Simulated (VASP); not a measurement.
Here is the system:

```xyz
2
Lattice="0.0000 3.2124 3.2124 3.2124 0.0000 3.2124 3.2124 3.2124 0.0000" Properties=species:S:1:pos:R:3 pbc="T T T"
K      0.0000     0.0000     0.0000
Cl     3.2124     3.2124     3.2124
```

Calculation: TPSS meta-GGA, VASP's PBE PAW potentials (set 64) (plane waves; VASP 6.6.1). Settings: 520 eV cut-off, 7×7×7 Γ-centred mesh, Gaussian smearing of 0.050 eV, potentials K_sv Cl.

### Question
Give the energy at these volumes per atom, relative to the lowest: 31.15, 32.14, 33.14, 34.13, 35.12 Å³.

### Answer
6.6, 1.9, 0.0, 1.6, 5.1 meV/atom. A third-order Birch-Murnaghan fit gives B0 = 15.0 GPa and B0′ = 4.8.

The compound is KCl in the rock salt structure. It was relaxed first, which changed the volume by +7 %.
